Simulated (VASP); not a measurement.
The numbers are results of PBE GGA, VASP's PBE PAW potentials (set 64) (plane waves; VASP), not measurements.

VASP ran on this input.

POSCAR:
```
Rh
1
    0.0000000000     1.8805890000     1.9432850000
    1.9066420000     0.0000000000     1.9432850000
    1.9066420000     1.8805890000     0.0000000000
Rh
1
Direct
  0.0000000000   0.0000000000   0.0000000000
```

### INCAR
```
PREC  =  Accurate
LASPH  =  T
SIGMA  =  0.05
SYSTEM  =  Rh
LWAVE  =  F
ALGO  =  Normal
LREAL  =  F   ! projection in real space or not
ENCUT  =  400
LCHARG  =  F
NELECT  =  15.02
LMAXMIX  =  4
EDIFF  =  1E-6
NELM  =  100
ISMEAR  =  0
GGA  =  PE
ISIF  =  2
```

### KPOINTS
```
kpoints
0
gamma
15 15 15
0 0 0
```

POTCAR, in this order: Rh_pv (PBE.64 set). Program: vasp_std.

Output

OSZICAR:
```
       N       E                     dE             d eps       ncg     rms          rms(c)
DAV:   1     0.958651862010E+02    0.95865E+02   -0.82058E+03 11469   0.120E+03
DAV:   2    -0.625701885283E+01   -0.10212E+03   -0.97733E+02 11650   0.345E+02
DAV:   3    -0.748984036155E+01   -0.12328E+01   -0.12275E+01 13025   0.433E+01
DAV:   4    -0.749721939517E+01   -0.73790E-02   -0.73783E-02 12265   0.347E+00
DAV:   5    -0.749733308971E+01   -0.11369E-03   -0.11369E-03 12987   0.401E-01    0.980E+00
DAV:   6    -0.703804177165E+01    0.45929E+00   -0.10754E+00 11756   0.154E+01    0.347E+00
DAV:   7    -0.702094898108E+01    0.17093E-01   -0.21022E-02 12728   0.186E+00    0.166E+00
DAV:   8    -0.701735580369E+01    0.35932E-02   -0.34291E-03 11729   0.927E-01    0.171E-01
DAV:   9    -0.701724910337E+01    0.10670E-03   -0.87579E-05 12905   0.149E-01    0.174E-02
DAV:  10    -0.701725303178E+01   -0.39284E-05   -0.30195E-06 12030   0.247E-02    0.210E-03
DAV:  11    -0.701725305480E+01   -0.23022E-07   -0.19349E-07  6613   0.633E-03
   1 F= -.70172531E+01 E0= -.70162776E+01  d E =-.195089E-02
```

### OUTCAR
```
------------------------ aborting loop because EDIFF is reached ----------------------------------------
  FORCE on cell =-STRESS in cart. coord.  units (eV):
  Direction    XX          YY          ZZ          XY          YZ          ZX
  --------------------------------------------------------------------------------------
  Total        0.4845916      0.7606644      0.0632360      0.0000000      0.0000000      0.0000000
  in kB       55.7130520     87.4528850      7.2701895      0.0000000      0.0000000      0.0000000
  external PRESSURE =      50.1453755 kB  Pullay stress =       0.0000000 kB
  volume of cell :       13.94
      direct lattice vectors                 reciprocal lattice vectors
     0.000000000  1.880589000  1.943285000    -0.262241155  0.265874149  0.257296279
     1.906642000  0.000000000  1.943285000     0.262241155 -0.265874149  0.257296279
     1.906642000  1.880589000  0.000000000     0.262241155  0.265874149 -0.257296279
 POSITION                                       TOTAL-FORCE (eV/Angst)
 -----------------------------------------------------------------------------------
      0.00000      0.00000      0.00000         0.000000      0.000000     -0.000000
 -----------------------------------------------------------------------------------
    total drift:                                0.000000      0.000000      0.000000
  FREE ENERGIE OF THE ION-ELECTRON SYSTEM (eV)
  ---------------------------------------------------
  free  energy   TOTEN  =        -7.0172530548 eV

  energy  without entropy=       -7.0153021694  energy(sigma->0) =       -7.01627761
```
(Selected blocks of OUTCAR.)

File OUTCAR:
```
 val. band max:       11.6928685023   @ k =  -0.4000   0.3333   0.2000

 cond. band min:      11.7056894458   @ k =  -0.3333   0.0667   0.2000


 Fermi energy:        11.6964024789

 k-point     1 :       0.0000    0.0000    0.0000
  band No.  band energies     occupation
      1     -34.6897      2.00000
      2     -34.6787      2.00000
      3     -34.6728      2.00000
      4       3.7837      2.00000
      5       8.4659      2.00000
      6       8.6748      2.00000
      7       8.8146      2.00000
      8      10.5053      2.00000
      9      10.8709      2.00000
     10      27.6610      0.00000
     11      32.5169      0.00000

 k-point     2 :       0.0667   -0.0000   -0.0000
  band No.  band energies     occupation
      1     -34.7132      2.00000
      2     -34.6891      2.00000
      3     -34.6787      2.00000
      4       3.9603      2.00000
      5       8.4737      2.00000
      6       8.6919      2.00000
      7       8.8484      2.00000
      8      10.4752      2.00000
      9      10.8266      2.00000
     10      27.9118      0.00000
     11      31.9827      0.00000

 k-point     3 :       0.1333   -0.0000    0.0000
  band No.  band energies     occupation
      1     -34.7996      2.00000
      2     -34.7040      2.00000
      3     -34.6891      2.00000
      4       4.4559      2.00000
      5       8.3744      2.00000
      6       8.7952      2.00000
      7       8.9968      2.00000
      8      10.4376      2.00000
      9      10.7379      2.00000
     10      28.5323      0.00000
     11      30.2332      0.00000

 k-point     4 :       0.2000    0.0000   -0.0000
  band No.  band energies     occupation
      1     -34.9274      2.00000
      2     -34.7243      2.00000
      3     -34.7043      2.00000
      4       5.1325      2.00000
      5       8.3062      2.00000
      6       8.8908      2.00000
      7       9.1410      2.00000
      8      10.5462      2.00000
      9      10.7434      2.00000
...
```

The cell is charged, with a uniform compensating background.

The solid is fcc Rh with its cell strained to face-centred orthorhombic, hence the unequal stresses along x, y and z. The cell was not relaxed at this level. The run is one of a series of settings (ISMEAR = 0, NELECT = 15.02, SIGMA = 0.05 against the base run), some of them coarse on purpose.
